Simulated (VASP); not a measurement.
A convergence study with VASP on CoH (space group I4mm): a few settings are varied, all else stays as given below, so the limit is that of these other settings. The cell's lengths are 1 % over those of the tabulated start and one atom is moved, so it is off equilibrium.

```
CoH
1.0
    0.00000     1.86139     1.86139
    1.86139     0.00000     1.86139
    1.86139     1.86139     0.00000
Co H
1 1
Cartesian
  0.00000   0.00000   0.00000
  1.92199   1.86139   1.86139
```

Level of theory: PBEsol GGA, VASP's PBE PAW potentials (set 64) (plane waves; VASP). The last row used: 550 eV cut-off, 14×14×14 Γ-centred mesh, first-order Methfessel-Paxton smearing of 0.10 eV, potentials Co H.

```json
[
 {"setting": "ALGO = Normal, EDIFF = 1E-2", "E (eV/atom)": "-5.5624", "pressure (GPa)": "-11.55", "largest force (eV/Å)": "0.098", "moment (μB)": "1.216", "electronic steps": "9"},
 {"setting": "ALGO = Normal, EDIFF = 1E-3", "E (eV/atom)": "-5.5620", "pressure (GPa)": "-12.11", "largest force (eV/Å)": "0.100", "moment (μB)": "1.226", "electronic steps": "10"},
 {"setting": "ALGO = Normal, EDIFF = 1E-4", "E (eV/atom)": "-5.5620", "pressure (GPa)": "-12.37", "largest force (eV/Å)": "0.100", "moment (μB)": "1.223", "electronic steps": "11"},
 {"setting": "ALGO = Normal, EDIFF = 1E-5", "E (eV/atom)": "-5.5620", "pressure (GPa)": "-11.99", "largest force (eV/Å)": "0.100", "moment (μB)": "1.223", "electronic steps": "12"},
 {"setting": "ALGO = Normal, EDIFF = 1E-6", "E (eV/atom)": "-5.5620", "pressure (GPa)": "-12.00", "largest force (eV/Å)": "0.100", "moment (μB)": "1.223", "electronic steps": "13"},
 {"setting": "ALGO = Normal, EDIFF = 1E-7", "E (eV/atom)": "-5.5620", "pressure (GPa)": "-12.00", "largest force (eV/Å)": "0.100", "moment (μB)": "1.223", "electronic steps": "14"},
 {"setting": "ALGO = Normal, EDIFF = 1E-8", "E (eV/atom)": "-5.5620", "pressure (GPa)": "-12.00", "largest force (eV/Å)": "0.100", "moment (μB)": "1.223", "electronic steps": "17"},
 {"setting": "ALGO = Normal, EDIFF = 1E-9", "E (eV/atom)": "-5.5620", "pressure (GPa)": "-12.00", "largest force (eV/Å)": "0.100", "moment (μB)": "1.223", "electronic steps": "18"},
 {"setting": "ALGO = Fast, EDIFF = 1E-2", "E (eV/atom)": "-5.5623", "pressure (GPa)": "-3.43", "largest force (eV/Å)": "0.100", "moment (μB)": "1.215", "electronic steps": "9"},
 {"setting": "ALGO = Fast, EDIFF = 1E-3", "E (eV/atom)": "-5.5620", "pressure (GPa)": "-14.56", "largest force (eV/Å)": "0.101", "moment (μB)": "1.226", "electronic steps": "10"},
 {"setting": "ALGO = Fast, EDIFF = 1E-4", "E (eV/atom)": "-5.5620", "pressure (GPa)": "-12.23", "largest force (eV/Å)": "0.101", "moment (μB)": "1.224", "electronic steps": "11"},
 {"setting": "ALGO = Fast, EDIFF = 1E-5", "E (eV/atom)": "-5.5620", "pressure (GPa)": "-11.81", "largest force (eV/Å)": "0.100", "moment (μB)": "1.223", "electronic steps": "12"},
 {"setting": "ALGO = Fast, EDIFF = 1E-6", "E (eV/atom)": "-5.5620", "pressure (GPa)": "-11.88", "largest force (eV/Å)": "0.100", "moment (μB)": "1.223", "electronic steps": "13"},
 {"setting": "ALGO = Fast, EDIFF = 1E-7", "E (eV/atom)": "-5.5620", "pressure (GPa)": "-12.01", "largest force (eV/Å)": "0.100", "moment (μB)": "1.223", "electronic steps": "15"},
 {"setting": "ALGO = Fast, EDIFF = 1E-8", "E (eV/atom)": "-5.5620", "pressure (GPa)": "-12.00", "largest force (eV/Å)": "0.100", "moment (μB)": "1.223", "electronic steps": "17"},
 {"setting": "ALGO = Fast, EDIFF = 1E-9", "E (eV/atom)": "-5.5620", "pressure (GPa)": "-12.00", "largest force (eV/Å)": "0.100", "moment (μB)": "1.223", "electronic steps": "19"},
 {"setting": "ALGO = All, EDIFF = 1E-2", "E (eV/atom)": "-5.5599", "pressure (GPa)": "-16.37", "largest force (eV/Å)": "0.099", "moment (μB)": "1.262", "electronic steps": "11"},
 {"setting": "ALGO = All, EDIFF = 1E-3", "E (eV/atom)": "-5.5619", "pressure (GPa)": "-11.03", "largest force (eV/Å)": "0.100", "moment (μB)": "1.225", "electronic steps": "14"},
 {"setting": "ALGO = All, EDIFF = 1E-4", "E (eV/atom)": "-5.5620", "pressure (GPa)": "-12.10", "largest force (eV/Å)": "0.100", "moment (μB)": "1.224", "electronic steps": "15"},
 {"setting": "ALGO = All, EDIFF = 1E-5", "E (eV/atom)": "-5.5620", "pressure (GPa)": "-12.07", "largest force (eV/Å)": "0.100", "moment (μB)": "1.223", "electronic steps": "17"},
 {"setting": "ALGO = All, EDIFF = 1E-6", "E (eV/atom)": "-5.5620", "pressure (GPa)": "-11.98", "largest force (eV/Å)": "0.100", "moment (μB)": "1.223", "electronic steps": "18"},
 {"setting": "ALGO = All, EDIFF = 1E-7", "E (eV/atom)": "-5.5620", "pressure (GPa)": "-11.99", "largest force (eV/Å)": "0.100", "moment (μB)": "1.223", "electronic steps": "20"},
 {"setting": "ALGO = All, EDIFF = 1E-8", "E (eV/atom)": "-5.5620", "pressure (GPa)": "-12.00", "largest force (eV/Å)": "0.100", "moment (μB)": "1.223", "electronic steps": "22"},
 {"setting": "ALGO = All, EDIFF = 1E-9", "E (eV/atom)": "-5.5620", "pressure (GPa)": "-12.00", "largest force (eV/Å)": "0.100", "moment (μB)": "1.223", "electronic steps": "24"}
]
```

Left out are rungs that failed or repeat a setting and relaxations that didn't move; long series are thinned to 24 rows.

The structure comes from a computed database's CoH entry (space group no. 225); how it stands against other phases isn't given here. The cell was not relaxed at this level, it is distorted from the ideal structure. The spin order is the one that the start imposed; others were not tried in this run.
